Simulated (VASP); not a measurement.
Level of theory: PBE GGA, VASP's PBE PAW potentials (set 64) (plane waves; VASP).

The input files of a VASP run:

POSCAR:
```
Ga36N35
1.0
  4.8683178924  -8.4321738171   0.0000000000
  4.8683178924   8.4321738171   0.0000000000
  0.0000000000   0.0000000000  10.5562839808
Ga N
36 35
Cartesian
  1.6227710080  -0.9369072650   2.6390709952
  1.6227710080   0.9369072650   0.0000000000
  1.6227710080  -0.9369072650   7.9172129856
  1.6227710080   0.9369072650   5.2781419904
  3.2455420161   1.8738145300   2.6390709952
  3.2455468844   3.7476374921   0.0000000000
  3.2455420161   1.8738145300   7.9172129856
  3.2455468844   3.7476374921   5.2781419904
  4.8683178924   4.6845447571   2.6390709952
  4.8683178924   6.5583592871   0.0000000000
  4.8683178924   4.6845447571   7.9172129856
  4.8683178924   6.5583592871   5.2781419904
  3.2455468844  -3.7476374921   2.6390709952
  3.2455420161  -1.8738145300   0.0000000000
  3.2455468844  -3.7476374921   7.9172129856
  3.2238098450  -1.8732580065   5.2451219341
  4.8342153256  -0.9796415219   2.6005194461
  4.8683178924   0.9369156972   0.0000000000
  4.8683178924  -0.9369156972   7.9172129856
  4.8180622468   0.9323201624   5.3147195144
  6.4910937687   1.8738145300   2.6390709952
  6.4910889004   3.7476374921   0.0000000000
  6.4910937687   1.8738145300   7.9172129856
  6.4910889004   3.7476374921   5.2781419904
  4.8683178924  -6.5583592871   2.6390709952
  4.8683178924  -4.6845447571   0.0000000000
  4.8683178924  -6.5583592871   7.9172129856
  4.8683178924  -4.6845447571   5.2781419904
  6.4910889004  -3.7476374921   2.6390709952
  6.4910937687  -1.8738145300   0.0000000000
  6.4910889004  -3.7476374921   7.9172129856
  6.4736213758  -1.8746999082   5.3184669952
  8.1138647768  -0.9369072650   2.6390709952
  8.1138647768   0.9369072650   0.0000000000
  8.1138647768  -0.9369072650   7.9172129856
  8.1138647768   0.9369072650   5.2781419904
  1.6599162735  -0.9010536619   4.5861670192
  1.6227710080   0.9369072650   1.9898595304
  1.6227710080  -0.9369072650   9.9070725160
  1.6227710080   0.9369072650   7.2680015208
  3.2235372192   1.9155031973   4.5895028049
  3.2455468844   3.7476374921   1.9898595304
  3.2455420161   1.8738145300   9.9070725160
  3.2455468844   3.7476374921   7.2680015208
  4.8683178924   4.6845447571   4.6289305256
  4.8683178924   6.5583592871   1.9898595304
  4.8683178924   4.6845447571   9.9070725160
  4.8683178924   6.5583592871   7.2680015208
  3.2847855266  -3.7118007534   4.5913607109
  3.2058944351  -1.9130747313   1.9864815195
  3.2455468844  -3.7476374921   9.9070725160
  3.2736711568  -1.8569839110   7.2745675294
  4.8535182060   0.8968797359   2.0388512443
  4.8683178924  -0.9369156972   9.9070725160
  4.8894025772   0.8929419107   7.2677481700
  6.5326692035   1.8445548868   4.6003968900
  6.4910889004   3.7476374921   1.9898595304
  6.4910937687   1.8738145300   9.9070725160
  6.4910889004   3.7476374921   7.2680015208
  4.8683178924  -6.5583592871   4.6289305256
  4.8683178924  -4.6845447571   1.9898595304
  4.8683178924  -6.5583592871   9.9070725160
  4.8683178924  -4.6845447571   7.2680015208
  6.4703693395  -3.7947396151   4.5886477459
  6.5287258661  -1.9175943764   1.9907779271
  6.4910889004  -3.7476374921   9.9070725160
  6.4449810617  -1.8709644552   7.3033228470
  8.0772793678  -0.9251443825   4.6316857157
  8.1138647768   0.9369072650   1.9898595304
  8.1138647768  -0.9369072650   9.9070725160
  8.1138647768   0.9369072650   7.2680015208
```

**INCAR**
```
ALGO = Fast
EDIFF = 1E-5
EDIFFG = -0.03
ENCUT = 400
GGA = PE
IBRION = 2
ISIF = 2
ISMEAR = 0
ISYM = 0
LASPH = .True.
LCHARG = .False.
LMAXMIX = 4
LREAL = Auto
LWAVE = .True.
NELECT = 284.0
NELM = 100
NELMIN = 4
NSW = 60
PREC = Normal
SIGMA = 0.05
SYSTEM = Ga36N35
```

KPOINTS:
```
Automatic mesh
0
Gamma
1 1 1
0 0 0
```

POTCAR, in this order: Ga N (PBE.64 set). Program: vasp_gam.

The run wrote:

OSZICAR:
```
...
DAV:   1    -0.418070709776E+03   -0.25579E-04   -0.98334E-03   408   0.259E-01    0.200E-02
RMM:   2    -0.418070722459E+03   -0.12683E-04   -0.17921E-04   356   0.300E-02    0.101E-02
RMM:   3    -0.418070721667E+03    0.79169E-06   -0.20373E-05   231   0.101E-02    0.629E-03
RMM:   4    -0.418070720786E+03    0.88061E-06   -0.55365E-06   214   0.496E-03
   5 F= -.41807072E+03 E0= -.41807072E+03  d E =-.403723E-01
       N       E                     dE             d eps       ncg     rms          rms(c)
DAV:   1    -0.418077888137E+03   -0.71665E-02   -0.11245E+00   376   0.275E+00    0.211E-01
RMM:   2    -0.418079482099E+03   -0.15940E-02   -0.20703E-02   356   0.321E-01    0.951E-02
RMM:   3    -0.418079647363E+03   -0.16526E-03   -0.33208E-03   390   0.119E-01    0.662E-02
RMM:   4    -0.418079572894E+03    0.74469E-04   -0.56395E-04   358   0.524E-02    0.214E-02
RMM:   5    -0.418079577639E+03   -0.47445E-05   -0.12036E-04   375   0.233E-02    0.119E-02
RMM:   6    -0.418079578443E+03   -0.80382E-06   -0.49841E-05   282   0.128E-02
   6 F= -.41807958E+03 E0= -.41807958E+03  d E =-.885766E-02
       N       E                     dE             d eps       ncg     rms          rms(c)
DAV:   1    -0.418080065103E+03   -0.48746E-03   -0.13153E-01   392   0.941E-01    0.724E-02
RMM:   2    -0.418080253174E+03   -0.18807E-03   -0.23938E-03   357   0.109E-01    0.326E-02
RMM:   3    -0.418080275115E+03   -0.21941E-04   -0.39427E-04   394   0.408E-02    0.225E-02
RMM:   4    -0.418080267577E+03    0.75380E-05   -0.62867E-05   342   0.176E-02
   7 F= -.41808027E+03 E0= -.41808027E+03  d E =-.954679E-02
       N       E                     dE             d eps       ncg     rms          rms(c)
DAV:   1    -0.418082678553E+03   -0.24034E-02   -0.83964E-01   360   0.238E+00    0.165E-01
RMM:   2    -0.418083781964E+03   -0.11034E-02   -0.14569E-02   357   0.268E-01    0.740E-02
RMM:   3    -0.418083904501E+03   -0.12254E-03   -0.24047E-03   390   0.101E-01    0.541E-02
RMM:   4    -0.418083847055E+03    0.57446E-04   -0.39310E-04   359   0.441E-02    0.167E-02
RMM:   5    -0.418083851364E+03   -0.43089E-05   -0.93846E-05   362   0.203E-02
   8 F= -.41808385E+03 E0= -.41808385E+03  d E =-.358379E-02
       N       E                     dE             d eps       ncg     rms          rms(c)
DAV:   1    -0.418083868036E+03   -0.20981E-04   -0.39052E-03   432   0.163E-01    0.133E-02
RMM:   2    -0.418083875525E+03   -0.74890E-05   -0.89492E-05   343   0.219E-02    0.707E-03
RMM:   3    -0.418083876049E+03   -0.52466E-06   -0.13082E-05   218   0.839E-03    0.487E-03
RMM:   4    -0.418083875940E+03    0.10896E-06   -0.33558E-06   212   0.393E-03
   9 F= -.41808388E+03 E0= -.41808388E+03  d E =-.360836E-02
       N       E                     dE             d eps       ncg     rms          rms(c)
DAV:   1    -0.418084724162E+03   -0.84811E-03   -0.68271E-01   360   0.215E+00    0.141E-01
RMM:   2    -0.418085619797E+03   -0.89563E-03   -0.11279E-02   357   0.234E-01    0.602E-02
RMM:   3    -0.418085743420E+03   -0.12362E-03   -0.19518E-03   394   0.898E-02    0.460E-02
RMM:   4    -0.418085700975E+03    0.42445E-04   -0.27306E-04   359   0.375E-02    0.147E-02
RMM:   5    -0.418085703139E+03   -0.21644E-05   -0.67567E-05   328   0.177E-02
  10 F= -.41808570E+03 E0= -.41808570E+03  d E =-.182720E-02
       N       E                     dE             d eps       ncg     rms          rms(c)
DAV:   1    -0.418085703776E+03   -0.28017E-05   -0.61734E-05   376   0.215E-02    0.404E-03
RMM:   2    -0.418085704213E+03   -0.43619E-06   -0.67267E-06   214   0.692E-03    0.274E-03
RMM:   3    -0.418085704214E+03   -0.13260E-08   -0.12186E-06   179   0.277E-03    0.138E-03
RMM:   4    -0.418085704250E+03   -0.35798E-07   -0.36110E-07   112   0.173E-03
  11 F= -.41808570E+03 E0= -.41808570E+03  d E =-.182831E-02
       N       E                     dE             d eps       ncg     rms          rms(c)
DAV:   1    -0.418086153178E+03   -0.44896E-03   -0.39061E-01   360   0.163E+00    0.109E-01
RMM:   2    -0.418086674769E+03   -0.52159E-03   -0.65472E-03   357   0.180E-01    0.469E-02
RMM:   3    -0.418086747681E+03   -0.72912E-04   -0.11451E-03   395   0.690E-02    0.356E-02
RMM:   4    -0.418086722010E+03    0.25671E-04   -0.15825E-04   361   0.287E-02    0.113E-02
RMM:   5    -0.418086722939E+03   -0.92878E-06   -0.37275E-05   250   0.136E-02
  12 F= -.41808672E+03 E0= -.41808672E+03  d E =-.101869E-02
       N       E                     dE             d eps       ncg     rms          rms(c)
DAV:   1    -0.418086723025E+03   -0.10148E-05   -0.11811E-05   272   0.101E-02    0.253E-03
RMM:   2    -0.418086723430E+03   -0.40481E-06   -0.45066E-06   210   0.541E-03    0.194E-03
RMM:   3    -0.418086723457E+03   -0.27283E-07   -0.79827E-07   131   0.234E-03    0.132E-03
RMM:   4    -0.418086723491E+03   -0.34341E-07   -0.60807E-07   115   0.194E-03
  13 F= -.41808672E+03 E0= -.41808672E+03  d E =-.101924E-02
       N       E                     dE             d eps       ncg     rms          rms(c)
DAV:   1    -0.418086984458E+03   -0.26100E-03   -0.18604E-01   360   0.112E+00    0.776E-02
RMM:   2    -0.418087219592E+03   -0.23513E-03   -0.31244E-03   357   0.127E-01    0.353E-02
RMM:   3    -0.418087252064E+03   -0.32472E-04   -0.55959E-04   396   0.484E-02    0.257E-02
RMM:   4    -0.418087239446E+03    0.12618E-04   -0.80718E-05   355   0.204E-02    0.814E-03
RMM:   5    -0.418087239871E+03   -0.42522E-06   -0.18882E-05   221   0.974E-03
  14 F= -.41808724E+03 E0= -.41808724E+03  d E =-.516380E-03
       N       E                     dE             d eps       ncg     rms          rms(c)
DAV:   1    -0.418087258438E+03   -0.18992E-04   -0.51012E-03   392   0.186E-01    0.124E-02
RMM:   2    -0.418087263534E+03   -0.50957E-05   -0.75952E-05   317   0.197E-02    0.547E-03
RMM:   3    -0.418087263921E+03   -0.38697E-06   -0.11231E-05   210   0.747E-03    0.352E-03
RMM:   4    -0.418087263723E+03    0.19785E-06   -0.22325E-06   201   0.319E-03
  15 F= -.41808726E+03 E0= -.41808726E+03  d E =-.540232E-03
       N       E                     dE             d eps       ncg     rms          rms(c)
DAV:   1    -0.418087245824E+03    0.18097E-04   -0.14924E-01   360   0.100E+00    0.727E-02
RMM:   2    -0.418087462750E+03   -0.21693E-03   -0.27226E-03   357   0.117E-01    0.323E-02
RMM:   3    -0.418087491359E+03   -0.28609E-04   -0.46712E-04   396   0.440E-02    0.233E-02
RMM:   4    -0.418087480845E+03    0.10514E-04   -0.67243E-05   352   0.187E-02    0.728E-03
RMM:   5    -0.418087481036E+03   -0.19079E-06   -0.14223E-05   216   0.870E-03
  16 F= -.41808748E+03 E0= -.41808748E+03  d E =-.217313E-03
       N       E                     dE             d eps       ncg     rms          rms(c)
DAV:   1    -0.418087524572E+03   -0.43727E-04   -0.18142E-02   360   0.350E-01    0.249E-02
RMM:   2    -0.418087548440E+03   -0.23868E-04   -0.31169E-04   356   0.395E-02    0.107E-02
RMM:   3    -0.418087551265E+03   -0.28253E-05   -0.50325E-05   283   0.148E-02    0.732E-03
RMM:   4    -0.418087550240E+03    0.10255E-05   -0.76891E-06   205   0.634E-03
  17 F= -.41808755E+03 E0= -.41808755E+03  d E =-.286517E-03
       N       E                     dE             d eps       ncg     rms          rms(c)
DAV:   1    -0.418087608007E+03   -0.56742E-04   -0.87680E-02   360   0.768E-01    0.534E-02
RMM:   2    -0.418087737269E+03   -0.12926E-03   -0.15789E-03   356   0.878E-02    0.228E-02
RMM:   3    -0.418087753003E+03   -0.15734E-04   -0.26029E-04   392   0.329E-02    0.171E-02
RMM:   4    -0.418087746447E+03    0.65563E-05   -0.38969E-05   263   0.142E-02
  18 F= -.41808775E+03 E0= -.41808775E+03  d E =-.196207E-03
```

File OUTCAR:
```
------------------------ aborting loop because EDIFF is reached ----------------------------------------
  FORCE on cell =-STRESS in cart. coord.  units (eV):
  Direction    XX          YY          ZZ          XY          YZ          ZX
  --------------------------------------------------------------------------------------
  Total        7.9573468      8.3307201      4.5036832     -0.0352260      0.0300707      0.0055720
  in kB       14.7102254     15.4004562      8.3256639     -0.0651200      0.0555898      0.0103007
  external PRESSURE =      12.8121152 kB  Pullay stress =       0.0000000 kB
  volume of cell :      866.68
      direct lattice vectors                 reciprocal lattice vectors
     4.868317892 -8.432173817  0.000000000     0.102704879 -0.059296690  0.000000000
     4.868317892  8.432173817  0.000000000     0.102704879  0.059296690  0.000000000
     0.000000000  0.000000000 10.556283981     0.000000000  0.000000000  0.094730305
  FREE ENERGIE OF THE ION-ELECTRON SYSTEM (eV)
  ---------------------------------------------------
  free  energy   TOTEN  =      -418.0877464467 eV

  energy  without entropy=     -418.0877464467  energy(sigma->0) =     -418.08774645

 reached required accuracy - stopping structural energy minimisation
```
(Selected blocks of OUTCAR.)

**CONTCAR**
```
Ga36N35
   1.00000000000000
     4.8683178924000003   -8.4321738171000007    0.0000000000000000
     4.8683178924000003    8.4321738171000007    0.0000000000000000
     0.0000000000000000    0.0000000000000000   10.5562839808000000
  Ga              N
    36    35
Direct
     0.2206383124018521    0.1099691843054187    0.2493297416476148
     0.1112256599765208    0.2220959752165802    0.9995126577269816
     0.2218849460387100    0.1112792229466216    0.7496756834715056
     0.1096173508420607    0.2213183056768313    0.5011749368986453
     0.2207785384386208    0.4431246230888983    0.2494107378359004
     0.1113131357022165    0.5556586974490408    0.9994848503927506
     0.2216496011490242    0.4437910322578095    0.7502314415876359
     0.1117654971341814    0.5569675911264425    0.5016176603580318
     0.2222762555761457    0.7773899814646583    0.2492792366690781
     0.1112460198511458    0.8887841238100262    0.9995001258315069
     0.2222451739474723    0.7778558791217219    0.7506738913931690
     0.1118076396440396    0.8880185797427245    0.5014010355769182
     0.5564140405486026    0.1099409981705270    0.2492548674937956
     0.4443459320909288    0.2218177594038957    0.9995744691596886
     0.5559758352952111    0.1111156172195900    0.7497083574463517
     0.4441626438007404    0.2213147575455075    0.4998397832050082
     0.5555170056932804    0.4437261762178221    0.2425604694795996
     0.4444834466426704    0.5553461347458392    0.9998756732423839
     0.5554664970983961    0.4441284888609153    0.7517008934857186
     0.4430258163562238    0.5564635114377867    0.5009297451507778
     0.5564847506998429    0.7786815566940237    0.2493541943401573
     0.4443758753074010    0.8886883510368627    0.9995084193008620
     0.5560716860322921    0.7780641810756432    0.7501875859786143
     0.4426466480147888    0.8880309497684472    0.5014320559485754
     0.8888021796748033    0.1104427764651399    0.2490191446092376
     0.7777097760189964    0.2220390222567231    0.9995670378673992
     0.8887506169214456    0.1108304695544447    0.7506619325973449
     0.7783695977821806    0.2212395099816022    0.5010949006694854
     0.8896641662332312    0.4430893333470199    0.2493475932432958
     0.7779078916069559    0.5553235886285182    0.9997180564598791
     0.8886212504260196    0.4435724736046499    0.7500131507219776
     0.7795444320705739    0.5561525198753550    0.5004665041021134
     0.8895661837489084    0.7785321152093285    0.2493091073114038
     0.7777654739961776    0.8885554128610917    0.9995019615288405
     0.8888489534472376    0.7778812069840776    0.7500485770369073
     0.7782580630782799    0.8898112149440730    0.5012675598194886
     0.2228443416824495    0.1119973491845906    0.4382238471517674
     0.1111418131012288    0.2218069601703342    0.1879541149787181
     0.2231892615658277    0.1114529243920546    0.9380490493466135
     0.1108480519023484    0.2221294599559408    0.6885588377784473
     0.2226627418210463    0.4438966235179986    0.4383454468107728
     0.1111609062374232    0.5550442113472766    0.1880978434936646
     0.2232089017600586    0.4448935581444146    0.9384557814715410
     0.1110440812138307    0.5555159219626243    0.6888320167636921
     0.2220584047757913    0.7775977119466562    0.4377817838090109
     0.1111043123772912    0.8885318274956915    0.1880232732336033
     0.2222433556741200    0.7776913149926593    0.9385258200742567
     0.1110661397042025    0.8888655015148152    0.6886251596945783
     0.5558879686820138    0.1118895420052584    0.4381564235469019
     0.4444464341931181    0.2217726419474776    0.1901894750495982
     0.5550735407026482    0.1113258024492036    0.9380885934276804
     0.4449735644380111    0.2231651873811309    0.6867434958571702
     0.4446011624632448    0.5548675441282727    0.1904826579673231
     0.5555986626090995    0.4441698677843141    0.9396832476956416
     0.4448406897116630    0.5548969073994815    0.6874677079168439
     0.5557664369909214    0.7769455177387475    0.4383217945207548
     0.4446569999242544    0.8884667215588138    0.1880469556538368
     0.5550143024641461    0.7765585326494946    0.9384455809613733
     0.4444525745174647    0.8887567303608155    0.6886586350448598
     0.8887804384623738    0.1106548066651001    0.4376606804014826
     0.7778055687613626    0.2217763093994384    0.1879143785890630
     0.8888461672860914    0.1108694460585654    0.9385128706659291
     0.7777914032955080    0.2219239489228133    0.6884566096852759
     0.8879478127836546    0.4436819491945981    0.4382257346532333
     0.7775449610328518    0.5548096243139549    0.1903253778656120
     0.8885898593701452    0.4447490954611974    0.9383060514266034
     0.7766844527303998    0.5547387101982022    0.6871463317315391
     0.8877323548827635    0.7767718676927035    0.4382523477658697
     0.7778098133388358    0.8882192055631863    0.1879594964320146
     0.8885172260025312    0.7765548271948186    0.9383187381810140
     0.7778244002540979    0.8887255272117027    0.6886838007650077
```

OUTCAR:
```
 val. band max:        4.4720707292   @ k =   0.0000   0.0000   0.0000

 cond. band min:       5.2157864475   @ k =   0.0000   0.0000   0.0000


 Fermi energy:         4.7469569861

 k-point     1 :       0.0000    0.0000    0.0000
  band No.  band energies     occupation
      1     -12.9210      2.00000
      2     -12.0927      2.00000
      3     -12.0555      2.00000
      4     -11.7232      2.00000
      5     -11.7190      2.00000
      6     -11.6739      2.00000
      7     -11.6720      2.00000
      8     -11.6280      2.00000
      9     -11.5489      2.00000
     10     -11.0605      2.00000
     11     -11.0567      2.00000
     12     -11.0523      2.00000
     13     -11.0415      2.00000
     14     -11.0380      2.00000
     15     -11.0303      2.00000
     16     -11.0269      2.00000
     17     -10.9652      2.00000
     18     -10.9635      2.00000
     19     -10.9599      2.00000
     20     -10.9523      2.00000
     21     -10.8261      2.00000
     22     -10.6456      2.00000
     23     -10.4241      2.00000
     24     -10.3016      2.00000
     25     -10.2982      2.00000
     26     -10.2485      2.00000
     27     -10.2460      2.00000
     28     -10.2225      2.00000
     29     -10.2001      2.00000
     30     -10.1981      2.00000
     31     -10.1660      2.00000
     32     -10.1626      2.00000
     33     -10.1316      2.00000
     34     -10.1305      2.00000
     35     -10.0887      2.00000
     36      -4.1359      2.00000
     37      -3.8077      2.00000
     38      -3.3736      2.00000
     39      -3.3409      2.00000
     40      -3.3401      2.00000
     41      -3.3381      2.00000
     42      -3.1598      2.00000
     43      -3.1584      2.00000
     44      -3.1389      2.00000
     45      -3.1278      2.00000
     46      -3.1259      2.00000
     47      -3.0687      2.00000
     48      -2.8366      2.00000
     49      -2.8358      2.00000
     50      -2.8347      2.00000
     51      -2.8331      2.00000
...
```

At this cut-off the stress carries a Pulay error, which pulls relaxed volumes low. The cell is charged, with a uniform compensating background. The supercell is sampled at Γ alone, which is coarse: total energies, pressure and levels can be off, energies of defects by several tenths of an eV.

The cell is a supercell with a defect, built from GaN (wurtzite): vac_N, charge -1. The run is not spin-polarised, so no state with unpaired spins was tried.
